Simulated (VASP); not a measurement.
Input:

```xyz
1
Lattice="0.0000 1.9482 1.8798 1.9602 0.0000 1.8798 1.9602 1.9482 0.0000" Properties=species:S:1:pos:R:3 pbc="T T T"
Ir     0.0000     0.0000     0.0000
```

All values below come from PBE GGA, VASP's PBE PAW potentials (set 64) (plane waves; VASP 6.6.1). Settings: 400 eV cut-off, 15×15×15 Γ-centred mesh, first-order Methfessel-Paxton smearing of 0.10 eV, potentials Ir.

Unless said otherwise, spin-orbit coupling is left out, though it shifts the bands of the heavy elements here.

Problem. What does the run give for the energy per atom (σ→0), pressure, band gap (on the k-mesh) with the smallest direct gap where there is one?

Solution. 
```yaml
band gap (on the k-mesh): none (metal, semimetal or under 0.01 eV)
energy per atom (σ→0): -8.836 eV/atom
pressure: 4.25 GPa
```

The compound is Ir in the fcc structure. The cell was not relaxed at this level, and the lattice is strained from cubic to orthorhombic (Fmmm).
